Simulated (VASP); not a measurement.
SiPbO$_{3}$ (distorted cubic perovskite): a PBE single-point calculation in VASP

INCAR

```
NELM = 120
ISIF = 2
GGA = PE
NBANDS = 26
EDIFF = 1E-7
NSW = 0
LREAL = .FALSE.
ENCUT = 520
PREC = Accurate
ISMEAR = -1
IBRION = -1
LWAVE = .FALSE.
LASPH = .TRUE.
LCHARG = .FALSE.
SIGMA = 0.02
```

KPOINTS

```
KPOINTS created by Atomic Simulation Environment
0
Gamma
6 6 6
0 0 0
```

POSCAR

```
Pb Si O
 1.0000000000000000
     3.6947999999999999   -0.0126000000000000    0.0619000000000000
    -0.0126000000000000    3.8024000000000000   -0.0804000000000000
     0.0619000000000000   -0.0804000000000000    3.7098000000000000
 Pb  Si  O
   1   1   3
Cartesian
  3.5819827299999996  0.2177385000000000  0.1823129500000000
  1.7562072900000001  1.8707140600000001  1.7013990100000000
  1.8484257800000001  1.6775907400000001  3.6595249099999996
  1.9083226400000000  0.1743441600000000  1.9506440799999998
  0.1268115900000000  2.1986184799999999  2.1988973199999999
```

VASP ran with the recommended PBE PAW datasets (36 valence electrons in the cell).

Command

```
mpirun -np 1 vasp_std
```

From OUTCAR

```
k-points           NKPTS =    112   k-points in BZ     NKDIM =    112   number of bands    NBANDS=     26

   NELECT =      36.0000    total number of electrons

   dimension x,y,z NGX =    28 NGY =   28 NGZ =   28
   dimension x,y,z NGXF=    56 NGYF=   56 NGZF=   56

  energy-cutoff  :      520.00
  volume of cell :       52.08
      direct lattice vectors                 reciprocal lattice vectors
     3.694800000 -0.012600000  0.061900000     0.270728767  0.000801965 -0.004499874
    -0.012600000  3.802400000 -0.080400000     0.000801965  0.263114742  0.005688928
     0.061900000 -0.080400000  3.709800000    -0.004499874  0.005688928  0.269754685

 k-points in reciprocal lattice and weights: KPOINTS created by Atomic Simulation Env
   0.00000000  0.00000000  0.00000000       0.005
   0.16666667  0.00000000  0.00000000       0.009
   0.33333333 -0.00000000  0.00000000       0.009
   0.50000000  0.00000000  0.00000000       0.005
  -0.00000000  0.16666667 -0.00000000       0.009
   0.16666667  0.16666667  0.00000000       0.009
   0.33333333  0.16666667  0.00000000       0.009
   0.50000000  0.16666667  0.00000000       0.009
   ...

 E-fermi :   9.2221

 k-point     1 :       0.0000    0.0000    0.0000
  band No.  band energies     occupation
      1     -12.3431      2.00000
      2      -9.2415      2.00000
      3      -9.1624      2.00000
      4      -6.7842      2.00000
      5      -6.7582      2.00000
      6      -6.7262      2.00000
      7      -6.5469      2.00000
      8      -6.5175      2.00000
      9       0.7328      2.00000
     10       1.2332      2.00000
     11       1.4365      2.00000
     12       2.9485      2.00000
     13       5.5049      2.00000
     14       5.6969      2.00000
     15       6.2684      2.00000
     16       6.3602      2.00000
     17       6.5530      2.00000
     18       6.8486      2.00000
     19      10.1524      0.00000
     20      15.8274      0.00000
     21      16.6644      0.00000
     22      16.8566      0.00000
     23      18.3025      0.00000
     24      18.5848      0.00000
     25      18.9791      0.00000
     26      20.1511      0.00000

 k-point     2 :       0.1667    0.0000    0.0000
  band No.  band energies     occupation
      1     -12.1950      2.00000
      2      -9.3960      2.00000
      3      -9.1132      2.00000
      4      -6.8127      2.00000
      5      -6.7707      2.00000
      6      -6.7463      2.00000
      7      -6.5698      2.00000
      8      -6.5380      2.00000
      9       0.5457      2.00000
     10       1.0815      2.00000
     11       1.6453      2.00000
     12       3.3869      2.00000
     13       4.8679      2.00000
     14       5.6300      2.00000
     15       5.8804      2.00000
     16       6.6297      2.00000
     17       6.7083      2.00000
     18       7.2690      2.00000
     19      10.6631      0.00000
     20      15.1974      0.00000
     21      15.8783      0.00000
     22      16.6886      0.00000
     23      18.0062      0.00000
     24      18.5367      0.00000
     25      19.6748      0.00000
     26      20.5711      0.00000

 k-point     3 :       0.3333   -0.0000    0.0000
  band No.  band energies     occupation
      1     -11.8229      2.00000
      2      -9.7894      2.00000
      3      -9.0144      2.00000
      4      -6.8727      2.00000
      5      -6.8256      2.00000
      6      -6.7392      2.00000
      7      -6.6530      2.00000
      8      -6.5584      2.00000
      9       0.3183      2.00000
     10       1.3204      2.00000
     11       1.8514      2.00000
     12       3.0381      2.00000
     13       4.7651      2.00000
     14       5.1798      2.00000
     15       5.8772      2.00000
     16       6.6496      2.00000
     17       6.9053      2.00000
     18       8.1377      2.00000
     19      11.7940      0.00000
     20      13.4418      0.00000
     21      15.1438      0.00000
     22      16.0826      0.00000
     23      18.1755      0.00000
     24      18.8696      0.00000
     25      20.0451      0.00000
     26      20.9685      0.00000

 k-point     4 :       0.5000    0.0000    0.0000
  band No.  band energies     occupation
      1     -11.5588      2.00000
      2     -10.0700      2.00000
      3      -8.9616      2.00000
      4      -6.9079      2.00000
      5      -6.8537      2.00000
      6      -6.7347      2.00000
      7      -6.6890      2.00000
      8      -6.5710      2.00000
      9       0.4338      2.00000
     10       1.2495      2.00000
     11       1.8441      2.00000
     12       3.0451      2.00000
     13       4.4925      2.00000
     14       4.8564      2.00000
     15       6.1301      2.00000
     16       6.6202      2.00000
     17       7.0287      2.00000
     18       8.8489      2.00000
     19      12.1537      0.00000
     20      12.6394      0.00000
     21      14.7923      0.00000
     22      15.9536      0.00000
     23      18.2165      0.00000
     24      18.9706      0.00000
     25      19.9502      0.00000
     26      21.0179      0.00000

 k-point     5 :      -0.0000    0.1667   -0.0000
  band No.  band energies     occupation
      1     -12.2031      2.00000
      2      -9.4896      2.00000
      3      -9.0212      2.00000
      4      -6.8122      2.00000
      5      -6.7841      2.00000
      6      -6.7270      2.00000
      7      -6.5971      2.00000
      8      -6.5314      2.00000
      9       0.7918      2.00000
     10       1.0077      2.00000
     11       1.6105      2.00000
     12       3.2032      2.00000
     13       5.1664      2.00000
     14       5.6631      2.00000
     15       5.8739      2.00000
     16       6.4935      2.00000
     17       6.5838      2.00000
     18       7.1723      2.00000
     19      10.7330      0.00000
     20      14.7908      0.00000
     21      16.3322      0.00000
     22      16.8482      0.00000
     23      17.8469      0.00000
     24      18.9834      0.00000
     25      19.3839      0.00000
     26      20.9503      0.00000

 k-point     6 :       0.1667    0.1667    0.0000
  band No.  band energies     occupation
      1     -12.0673      2.00000
      2      -9.5011      2.00000
      3      -9.1086      2.00000
      4      -6.8327      2.00000
      5      -6.7780      2.00000
      6      -6.7588      2.00000
      7      -6.5847      2.00000
      8      -6.5508      2.00000
      9       0.1612      2.00000
     10       1.0972      2.00000
     11       2.2757      2.00000
     12       3.0894      2.00000
     13       4.9287      2.00000
     14       5.5505      2.00000
     15       5.9381      2.00000
     16       6.3497      2.00000
     17       6.7890      2.00000
     18       7.4275      2.00000
     19      11.1875      0.00000
     20      14.6492      0.00000
     21      15.4754      0.00000
     22      16.3401      0.00000
     23      18.0266      0.00000
     24      18.8128      0.00000
     25      19.9349      0.00000
     26      20.8766      0.00000

 k-point     7 :       0.3333    0.1667    0.0000
  band No.  band energies     occupation
      1     -11.7230      2.00000
      2      -9.7580      2.00000
      3      -9.1359      2.00000
      4      -6.8637      2.00000
      5      -6.8210      2.00000
      6      -6.7550      2.00000
      7      -6.6176      2.00000
      8      -6.5548      2.00000
      9      -0.1090      2.00000
     10       1.4058      2.00000
     11       1.7876      2.00000
     12       3.2760      2.00000
     13       4.7915      2.00000
     14       5.3042      2.00000
     15       5.7736      2.00000
     16       6.5954      2.00000
     17       6.9149      2.00000
     18       8.1995      2.00000
     19      12.0894      0.00000
     20      13.7361      0.00000
     21      14.7743      0.00000
     22      15.5216      0.00000
     23      18.2940      0.00000
     24      18.8425      0.00000
     25      20.4287      0.00000
     26      20.7102      0.00000

 k-point     8 :       0.5000    0.1667    0.0000
  band No.  band energies     occupation
      1     -11.4763      2.00000
      2     -10.0210      2.00000
      3      -9.0956      2.00000
      4      -6.8862      2.00000
      5      -6.8407      2.00000
      6      -6.7507      2.00000
      7      -6.6096      2.00000
      8      -6.5788      2.00000
      9       0.1585      2.00000
     10       0.8986      2.00000
     11       1.7256      2.00000
     12       3.5791      2.00000
     13       4.5406      2.00000
     14       5.0237      2.00000
     15       5.9144      2.00000
     16       6.7293      2.00000
     17       6.9353      2.00000
     18       8.7487      2.00000
     19      12.4818      0.00000
     20      13.1570      0.00000
     21      14.5959      0.00000
     22      15.2984      0.00000
     23      18.3079      0.00000
     24      19.1849      0.00000
     25      19.7361      0.00000
     26      20.9176      0.00000

 ...

  Total        7.3139207      5.3503357      4.4500149      0.0860729      2.5580530     -1.1910423
  in kB      225.0018029    164.5950553    136.8980370      2.6479050     78.6946657    -36.6406290
  external PRESSURE =     175.4982984 kB  Pullay stress =       0.0000000 kB

 POSITION                                       TOTAL-FORCE (eV/Angst)
 -----------------------------------------------------------------------------------
      3.58198      0.21774      0.18231         0.466649     -1.045589     -0.982359
      1.75621      1.87071      1.70140        -0.079061      0.990180      1.770868
      1.84843      1.67759      3.65952         0.735769      2.555353      3.189708
      1.90832      0.17434      1.95064        -0.056491     -1.010878     -0.775132
      0.12681      2.19862      2.19890        -1.066866     -1.489066     -3.203085
 -----------------------------------------------------------------------------------
    total drift:                               -0.000453      0.000575      0.000114

  FREE ENERGIE OF THE ION-ELECTRON SYSTEM (eV)
  ---------------------------------------------------
  free  energy   TOTEN  =       -30.9126504352 eV

  energy  without entropy=      -30.9126504352  energy(sigma->0) =      -30.91265044
```

* gap between bands v and c on the k mesh: 1.30 eV
* least direct gap on the k mesh: 2.88 eV
* pressure: 17.5 GPa
* largest force: 4.15 eV/Å

Band v is the last that the valence electrons fill when counted band by band, and c is the next.

The run took about 93 s on one core of a shared host (Intel Xeon Platinum 8488C) and held 0.26 GiB at most.
